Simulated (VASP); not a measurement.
These are PBEsol GGA, VASP's PBE PAW potentials (set 64) (plane waves; VASP) values and carry that method's errors.

A VASP calculation is set up with these files.

### KPOINTS
```
Automatic mesh
0
Gamma
8 8 8
0.5 0.5 0.5
```

File POSCAR:
```
LiTaO3
1
    2.5669800000     1.4820470000     4.6054330000
   -2.5669800000     1.4820470000     4.6054330000
    0.0000000000    -2.9640930000     4.6054330000
Li Ta O
2 2 6
Direct
  0.7167800000   0.7167800000   0.7167800000
  0.2167800000   0.2167800000   0.2167800000
  0.0005430000   0.0005430000   0.0005430000
  0.5005430000   0.5005430000   0.5005430000
  0.7755300000   0.3856900000   0.1332700000
  0.1332700000   0.7755300000   0.3856900000
  0.3856900000   0.1332700000   0.7755300000
  0.6332700000   0.8856900000   0.2755300000
  0.8856900000   0.2755300000   0.6332700000
  0.2755300000   0.6332700000   0.8856900000
```

INCAR:
```
ALGO = Normal
EDIFF = 1E-6
ENCUT = 700
GGA = PS
ISIF = 2
ISMEAR = 0
LASPH = .TRUE.
LCHARG = .FALSE.
LMAXMIX = 6
LREAL = .FALSE.
LWAVE = .FALSE.
NELM = 100
PREC = Accurate
SIGMA = 0.01
SYSTEM = LiTaO3
```

POTCAR, in this order: Li_sv Ta_pv O (PBE.64 set). Program: vasp_std.

The run wrote:

OSZICAR:
```
       N       E                     dE             d eps       ncg     rms          rms(c)
DAV:   1     0.690309288243E+03    0.69031E+03   -0.41324E+04  4560   0.220E+03
DAV:   2    -0.449321807668E+02   -0.73524E+03   -0.71202E+03  5596   0.548E+02
DAV:   3    -0.994177596896E+02   -0.54486E+02   -0.54188E+02  5810   0.143E+02
DAV:   4    -0.103050975562E+03   -0.36332E+01   -0.36294E+01  8106   0.260E+01
DAV:   5    -0.103233063984E+03   -0.18209E+00   -0.18207E+00  5842   0.479E+00    0.520E+01
DAV:   6    -0.881987105905E+02    0.15034E+02   -0.75211E+01  5084   0.508E+01    0.205E+01
DAV:   7    -0.879268926138E+02    0.27182E+00   -0.41384E+00  5296   0.114E+01    0.121E+01
DAV:   8    -0.878206953566E+02    0.10620E+00   -0.60877E-01  5716   0.517E+00    0.115E+00
DAV:   9    -0.878147704931E+02    0.59249E-02   -0.52398E-02  6546   0.137E+00    0.317E-01
DAV:  10    -0.878141871869E+02    0.58331E-03   -0.98922E-03  5578   0.672E-01    0.122E-01
DAV:  11    -0.878143258399E+02   -0.13865E-03   -0.11100E-03  5560   0.215E-01    0.558E-02
DAV:  12    -0.878143533463E+02   -0.27506E-04   -0.14652E-04  5714   0.777E-02    0.147E-02
DAV:  13    -0.878143519850E+02    0.13613E-05   -0.16231E-05  6098   0.282E-02    0.390E-03
DAV:  14    -0.878143522790E+02   -0.29400E-06   -0.16141E-06  3092   0.815E-03
   1 F= -.87814352E+02 E0= -.87814352E+02  d E =-.822242-103
```

### OUTCAR
```
------------------------ aborting loop because EDIFF is reached ----------------------------------------
  FORCE on cell =-STRESS in cart. coord.  units (eV):
  Direction    XX          YY          ZZ          XY          YZ          ZX
  --------------------------------------------------------------------------------------
  Total       -0.3463029     -0.3463029     -0.5937458      0.0000000     -0.0000000     -0.0000000
  in kB       -5.2778928     -5.2778933     -9.0490930      0.0000000     -0.0000007     -0.0000000
  external PRESSURE =      -6.5349597 kB  Pullay stress =       0.0000000 kB
  volume of cell :      105.13
      direct lattice vectors                 reciprocal lattice vectors
     2.566980000  1.482047000  4.605433000     0.194781416  0.112457098  0.072378275
    -2.566980000  1.482047000  4.605433000    -0.194781416  0.112457098  0.072378275
     0.000000000 -2.964093000  4.605433000     0.000000000 -0.224914195  0.072378299
  FREE ENERGIE OF THE ION-ELECTRON SYSTEM (eV)
  ---------------------------------------------------
  free  energy   TOTEN  =       -87.8143522790 eV

  energy  without entropy=      -87.8143522790  energy(sigma->0) =      -87.81435228
```
(Selected blocks of OUTCAR.)

The structure comes from a computed database's LiTaO3 entry; how it stands against other phases isn't given here. The cell was not relaxed at this level. The run is one of a series of settings (ENCUT = 700 against the base run), some of them coarse on purpose.
